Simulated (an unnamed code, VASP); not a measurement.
# Ru (100) slab (three-index Miller notation): VASP beside the unnamed code, part 2 of 2

One calculation is typed for both programs; each brings its own data sets. How far apart do they land? The cell is taken from a series of runs on this material, whose earlier steps may have relaxed, scaled, displaced or heated it; both programs get it as it stands.

VASP 6.6.1 and the unnamed code.

So far: Starting point; the unnamed code: single point, PBE; VASP: single point, PBE.

### 3. VASP: single point, PBE (continued)

Level of this step: PBE; plane waves and PAW (Ru_pv) (VASP).

Numbers of over 12 decimals in the logs are rounded to 6 here.

From OUTCAR (step 3):

```text
ion  position               nearest neighbor table
   1  0.000  0.000  0.272-   2 2.65  14 2.65   2 2.65  14 2.65  13 2.71  13 2.71  15 2.72   3 2.72

  LATTYP: Found a simple orthorhombic cell.
 ALAT       =     4.2800000000
 B/A-ratio  =     1.2686915888
 C/A-ratio  =     6.4345911215

 Subroutine GETGRP returns: Found  8 space group operations
 (whereof  4 operations were pure point group operations)

The static configuration has the point symmetry C_2v.
 The point group associated with its full space group is D_2h.

 Found     12 irreducible k-points:

   k-points           NKPTS =     12   k-points in BZ     NKDIM =     12   number of bands    NBANDS=    208

   dimension x,y,z NGX =    36 NGY =   28 NGZ =  180
   dimension x,y,z NGXF=    72 NGYF=   56 NGZF=  360

   ENCUT  =  400.0 eV  29.40 Ry    5.42 a.u.   8.85  6.98 44.91*2*pi/ulx,y,z

   NELECT =     336.0000    total number of electrons

 k-points in reciprocal lattice and weights: Automatic mesh
   0.00000000  0.00000000  0.00000000       0.042
   0.25000000  0.00000000  0.00000000       0.083
   0.50000000  0.00000000  0.00000000       0.042
   0.00000000  0.16666667  0.00000000       0.083
   0.25000000  0.16666667  0.00000000       0.167
   0.50000000  0.16666667  0.00000000       0.083
   0.00000000  0.33333333  0.00000000       0.083
   0.25000000  0.33333333  0.00000000       0.167
   0.50000000  0.33333333  0.00000000       0.083
   0.00000000  0.50000000  0.00000000       0.042
   0.25000000  0.50000000  0.00000000       0.083
   0.50000000  0.50000000  0.00000000       0.042

 average (electrostatic) potential at core
       1 -75.4256       2 -75.6878       3 -75.8735       4 -75.8499       5 -75.7931
       6 -75.7788       7 -75.7788       8 -75.7931       9 -75.8499      10 -75.8735
      11 -75.6878      12 -75.4256      13 -75.4256      14 -75.6878      15 -75.8735
      16 -75.8499      17 -75.7931      18 -75.7788      19 -75.7788      20 -75.7931
      21 -75.8499      22 -75.8735      23 -75.6878      24 -75.4256

 E-fermi :   4.2508

 k-point     1 :       0.0000    0.0000    0.0000
  band No.  band energies     occupation
    ...
    162       3.4917      1.99899
    163       3.6428      1.99543
    164       3.6887      1.99278
    165       4.1976      1.25972
    166       4.1984      1.25619
    167       4.4126      0.33088
    168       4.4136      0.32812
    169       4.4234      0.30221
    170       4.4245      0.29928
    171       4.4898      0.16789
    ...

 k-point     2 :       0.2500    0.0000    0.0000
  band No.  band energies     occupation
    ...
    164       3.6907      1.99264
    165       4.0487      1.76585
    166       4.0774      1.69978
    167       4.1803      1.33833
    168       4.3560      0.51763
    169       4.3753      0.44710
    170       4.3798      0.43166
    171       4.4790      0.18527
    172       4.4874      0.17159
    173       4.4935      0.16217
    ...

 k-point     3 :       0.5000    0.0000    0.0000
  band No.  band energies     occupation
    ...
    174       4.2469      1.01960
    175       4.3010      0.75394
    176       4.3010      0.75394
    177       4.3254      0.64316
    178       4.3254      0.64316
    179       4.5859      0.06770
    180       4.5859      0.06770
    181       4.9086      0.00278
    182       4.9086      0.00278
    183       4.9309      0.00222
    ...

  Total      -11.5912515     -8.0481687     -5.4171449      0.0000000      0.0000000      0.0000000
  in kB      -29.0156691    -20.1464870    -13.5604066      0.0000000      0.0000000      0.0000000
  external PRESSURE =     -20.9075209 kB  Pullay stress =       0.0000000 kB

  energy-cutoff  :      400.00
  volume of cell :      640.04
      direct lattice vectors                 reciprocal lattice vectors
     5.430000000  0.000000000  0.000000000     0.184162063  0.000000000  0.000000000
     0.000000000  4.280000000  0.000000000     0.000000000  0.233644860  0.000000000
     0.000000000  0.000000000 27.540050000     0.000000000  0.000000000  0.036310755

 POSITION                                       TOTAL-FORCE (eV/Angst)
 -----------------------------------------------------------------------------------
      0.00000      0.00000      7.49998         0.000000      0.000000      0.734649
      1.35750      2.14000      8.28377         0.000000      0.000000     -0.173302
      1.35750      0.00000      9.85135        -0.000000      0.000000     -0.532106
      0.00000      2.14000     10.63514         0.000000     -0.000000     -0.218193
      0.00000      0.00000     12.20245         0.000000      0.000000     -0.059294
      1.35750      2.14000     12.98624         0.000000     -0.000000      0.004808
      1.35750      0.00000     14.55381         0.000000      0.000000     -0.004808
      0.00000      2.14000     15.33760         0.000000     -0.000000      0.059294
      0.00000      0.00000     16.90491         0.000000      0.000000      0.218193
      1.35750      2.14000     17.68870         0.000000     -0.000000      0.532106
      1.35750      0.00000     19.25628        -0.000000      0.000000      0.173302
      0.00000      2.14000     20.04007         0.000000      0.000000     -0.734649
      2.71500      0.00000      7.49998         0.000000     -0.000000      0.734649
      4.07250      2.14000      8.28377         0.000000     -0.000000     -0.173302
      4.07250      0.00000      9.85135        -0.000000      0.000000     -0.532106
      2.71500      2.14000     10.63514         0.000000      0.000000     -0.218193
      2.71500      0.00000     12.20245         0.000000      0.000000     -0.059294
      4.07250      2.14000     12.98624         0.000000     -0.000000      0.004808
      4.07250      0.00000     14.55381         0.000000      0.000000     -0.004808
      2.71500      2.14000     15.33760        -0.000000     -0.000000      0.059294
      2.71500      0.00000     16.90491         0.000000      0.000000      0.218193
      4.07250      2.14000     17.68870        -0.000000     -0.000000      0.532106
      4.07250      0.00000     19.25628         0.000000      0.000000      0.173302
      2.71500      2.14000     20.04007         0.000000      0.000000     -0.734649
 -----------------------------------------------------------------------------------
    total drift:                                0.000000      0.000000     -0.000000

  FREE ENERGIE OF THE ION-ELECTRON SYSTEM (eV)
  ---------------------------------------------------
  free  energy   TOTEN  =      -213.1791589124 eV

  energy  without entropy=     -212.1824220690  energy(sigma->0) =     -212.68079049

 total charge
# of ion       s       p       d       tot
------------------------------------------
    1        0.373   6.182   5.961  12.516
    2        0.400   6.252   5.925  12.577
    3        0.400   6.300   5.943  12.643
    4        0.398   6.307   5.947  12.652
    5        0.403   6.310   5.947  12.659
    6        0.402   6.310   5.947  12.659
    7        0.402   6.310   5.947  12.659
    8        0.403   6.310   5.947  12.659
    9        0.398   6.307   5.947  12.652
   10        0.400   6.300   5.943  12.643
   11        0.400   6.252   5.925  12.577
   12        0.373   6.182   5.961  12.516
   13        0.373   6.182   5.961  12.516
   14        0.400   6.252   5.925  12.577
   15        0.400   6.300   5.943  12.643
   16        0.398   6.307   5.947  12.652
   17        0.403   6.310   5.947  12.659
   18        0.402   6.310   5.947  12.659
   19        0.402   6.310   5.947  12.659
   20        0.403   6.310   5.947  12.659
   21        0.398   6.307   5.947  12.652
   22        0.400   6.300   5.943  12.643
   23        0.400   6.252   5.925  12.577
   24        0.373   6.182   5.961  12.516
--------------------------------------------------
tot          9.504 150.645 142.681 302.830

[... 3 further parts left out ...]
```

### 4. Side by side

Known differences besides the potentials themselves: the data sets hold 384 valence electrons in the unnamed code (on its default PAW (the set named soft_2) files) and 336 in VASP; the cutoff is 420 eV in the unnamed code and 400 eV in VASP. Total energies have different zeros and are not compared.

Forces on 10 of the 24 atoms, those with the largest forces and the largest differences (eV/Å; atoms numbered as in POSCAR):

```csv
atom,"unnamed code x, y, z","VASP x, y, z"
Ru1,"0.000, 0.000, 0.739","0.000, 0.000, 0.735"
Ru2,"0.000, 0.000, -0.168","0.000, 0.000, -0.173"
Ru10,"0.000, 0.000, 0.530","0.000, 0.000, 0.532"
Ru11,"0.000, 0.000, 0.168","0.000, 0.000, 0.173"
Ru12,"0.000, 0.000, -0.739","0.000, 0.000, -0.735"
Ru13,"0.000, 0.000, 0.739","0.000, 0.000, 0.735"
Ru14,"0.000, 0.000, -0.168","0.000, 0.000, -0.173"
Ru15,"0.000, 0.000, -0.530","0.000, 0.000, -0.532"
Ru22,"0.000, 0.000, 0.530","0.000, 0.000, 0.532"
Ru24,"0.000, 0.000, -0.739","0.000, 0.000, -0.735"
```

The forces differ by 1.8 meV/Å r.m.s., which is 0.8 % of the r.m.s. force of 0.224 eV/Å (both taken over all components). Where the cell holds vacuum, a pressure given here is an average over it and none of the material.

### 5. What came out

```json
{
 "r.m.s. force difference (single point, PBE)": "0.81 % of the r.m.s. force"
}
```

What this shows: The r.m.s. force difference is 0.81 % of the r.m.s. force (single point, PBE), within the 3 % picked in this series as the mark of a large difference. The data sets hold unlike numbers of valence electrons (384 in the unnamed code and 336 in VASP), so part of the differences may come from the potentials. VASP runs on this material, other cells and data sets included, that failed, so that no pair exists: single point, PBE (refused). 1 further pair of this series is not shown here. Such differences can come from data sets, numerical settings and the points named under the comparisons, not from the functional's error against experiment.

Wall times of the underlying runs (SCF, PBE, Ru, 24 atoms, k-mesh 4×6×1), on shared hosts:

| program | cutoff | hardware | wall time |
| --- | --- | --- | --- |
| VASP | 400 eV | 4 MPI ranks of AMD EPYC 9R45 (Zen 5) | not given |
| unnamed code | 420 eV | 1 × NVIDIA H100 80GB HBM3 with 6 threads of AMD EPYC 7R13 (Zen 3) | 5.4 s |

[Lines on the potential files, build, host, timing and source positions are cut from VASP's logs without a mark.]

[Logs are printed without paths, hosts, clocks, repeated set-up lines and the standing remarks that a program may print on its own settings, such as how far it seeks lower states.]

[Hosts, paths, dates, database ids (printed as entryN), source tags and the programs' standing remarks are cut or masked in the printed files.]

[VASP runs that did not converge can be left out without a line of their own.]
